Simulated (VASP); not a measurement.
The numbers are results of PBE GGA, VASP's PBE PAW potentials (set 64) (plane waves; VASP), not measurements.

Input for VASP

### INCAR
```
! general
SYSTEM  = MoSeS
PREC    = Accurate
ENCUT   = 400   ! plane-wave cut-off (eV)
LREAL   = .False.
LASPH   = .True.   ! aspherical one-centre terms

! electronic loop
EDIFF   = 1E-6   ! SCF stop (eV)
NELM    = 100
ALGO    = Normal
LMAXMIX = 4   ! l cut-off of mixed one-centre charges

! smearing
ISMEAR  = 0
SIGMA   = 0.05   ! width (eV)

! functional
GGA     = PE   ! PBE

! output
LWAVE   = .False.
LCHARG  = .True.
```

### KPOINTS
```
Automatic mesh
0
Gamma
7 7 1
0 0 0
```

**POSCAR**
```
MoSeS
1
    3.2478059361     0.0000000000    -0.0000000000
   -1.6239029680     2.8126824297     0.0000000000
    0.0000000000    -0.0000000000    22.0792434120
Mo Se S
2 2 2
Direct
  0.3333330000   0.6666670000   0.1464288012
  0.6666670000   0.3333330000   0.4554463661
  0.3333330000   0.6666670000   0.5322628517
  0.3333330000   0.6666670000   0.3786105503
  0.6666670000   0.3333330000   0.0766213731
  0.6666670000   0.3333330000   0.2162300577
```

POTCAR, in this order: Mo_sv Se S (PBE.64 set). Program: vasp_std.

The run wrote:

### OSZICAR
```
       N       E                     dE             d eps       ncg     rms          rms(c)
DAV:   1     0.371364445654E+03    0.37136E+03   -0.25455E+04   640   0.119E+03
DAV:   2    -0.190115338236E+02   -0.39038E+03   -0.38376E+03   639   0.313E+02
DAV:   3    -0.434874041390E+02   -0.24476E+02   -0.24269E+02   624   0.693E+01
DAV:   4    -0.443224665541E+02   -0.83506E+00   -0.83149E+00   643   0.126E+01
DAV:   5    -0.443467804431E+02   -0.24314E-01   -0.24268E-01   649   0.203E+00    0.288E+01
DAV:   6    -0.425640399219E+02    0.17827E+01   -0.21349E+01   554   0.233E+01    0.106E+01
DAV:   7    -0.421625987275E+02    0.40144E+00   -0.11388E+01   568   0.160E+01    0.753E+00
DAV:   8    -0.417639118240E+02    0.39869E+00   -0.20633E+00   690   0.737E+00    0.209E+00
DAV:   9    -0.417670210579E+02   -0.31092E-02   -0.18492E-01   658   0.196E+00    0.111E+00
DAV:  10    -0.417597398878E+02    0.72812E-02   -0.34440E-02   620   0.919E-01    0.431E-01
DAV:  11    -0.417584270363E+02    0.13129E-02   -0.13488E-02   633   0.523E-01    0.169E-01
DAV:  12    -0.417579201298E+02    0.50691E-03   -0.84255E-04   617   0.155E-01    0.816E-02
DAV:  13    -0.417578123073E+02    0.10782E-03   -0.17935E-04   665   0.652E-02    0.376E-02
DAV:  14    -0.417576312208E+02    0.18109E-03   -0.26253E-04   601   0.733E-02    0.183E-02
DAV:  15    -0.417576469911E+02   -0.15770E-04   -0.97524E-05   624   0.355E-02    0.168E-02
DAV:  16    -0.417577401565E+02   -0.93165E-04   -0.32476E-05   617   0.242E-02    0.833E-03
DAV:  17    -0.417578013225E+02   -0.61166E-04   -0.50801E-06   537   0.996E-03    0.732E-03
DAV:  18    -0.417579174533E+02   -0.11613E-03   -0.51290E-06   537   0.947E-03    0.323E-03
DAV:  19    -0.417579734131E+02   -0.55960E-04   -0.17185E-06   449   0.542E-03    0.232E-03
DAV:  20    -0.417580075725E+02   -0.34159E-04   -0.99714E-07   434   0.324E-03    0.126E-03
DAV:  21    -0.417580154412E+02   -0.78687E-05   -0.33954E-07   410   0.218E-03    0.557E-04
DAV:  22    -0.417580175155E+02   -0.20743E-05   -0.10519E-07   374   0.103E-03    0.275E-04
DAV:  23    -0.417580180090E+02   -0.49353E-06   -0.32433E-08   360   0.499E-04
   1 F= -.41758018E+02 E0= -.41758018E+02  d E =-.213572E-18
```

### OUTCAR
```
------------------------ aborting loop because EDIFF is reached ----------------------------------------
  FORCE on cell =-STRESS in cart. coord.  units (eV):
  Direction    XX          YY          ZZ          XY          YZ          ZX
  --------------------------------------------------------------------------------------
  Total       -0.0010271     -0.0010271     -0.0046413     -0.0000000      0.0000000      0.0000000
  in kB       -0.0081590     -0.0081590     -0.0368685     -0.0000000      0.0000000      0.0000000
  external PRESSURE =      -0.0177289 kB  Pullay stress =       0.0000000 kB
  volume of cell :      201.69
      direct lattice vectors                 reciprocal lattice vectors
     3.247805936  0.000000000  0.000000000     0.307900170  0.177766247  0.000000000
    -1.623902968  2.812682430  0.000000000     0.000000000  0.355532494  0.000000000
     0.000000000  0.000000000 22.079243412     0.000000000  0.000000000  0.045291407
 POSITION                                       TOTAL-FORCE (eV/Angst)
 -----------------------------------------------------------------------------------
     -0.00000      1.87512      3.23304         0.000000      0.000000     -0.017443
      1.62390      0.93756     10.05591        -0.000000     -0.000000      0.004232
     -0.00000      1.87512     11.75196         0.000000      0.000000      0.018641
     -0.00000      1.87512      8.35943         0.000000     -0.000000      0.006014
      1.62390      0.93756      1.69174        -0.000000      0.000000     -0.013477
      1.62390      0.93756      4.77420        -0.000000      0.000000      0.002034
 -----------------------------------------------------------------------------------
    total drift:                               -0.000603      0.000348     -0.000809
  FREE ENERGIE OF THE ION-ELECTRON SYSTEM (eV)
  ---------------------------------------------------
  free  energy   TOTEN  =       -41.7580180090 eV

  energy  without entropy=      -41.7580180090  energy(sigma->0) =      -41.75801801
```
(Selected blocks of OUTCAR.)

The cell holds a wide vacuum, so values per volume refer to the whole cell.

The cell is a sheet with vacuum, built from a database entry that may be metastable or hypothetical.
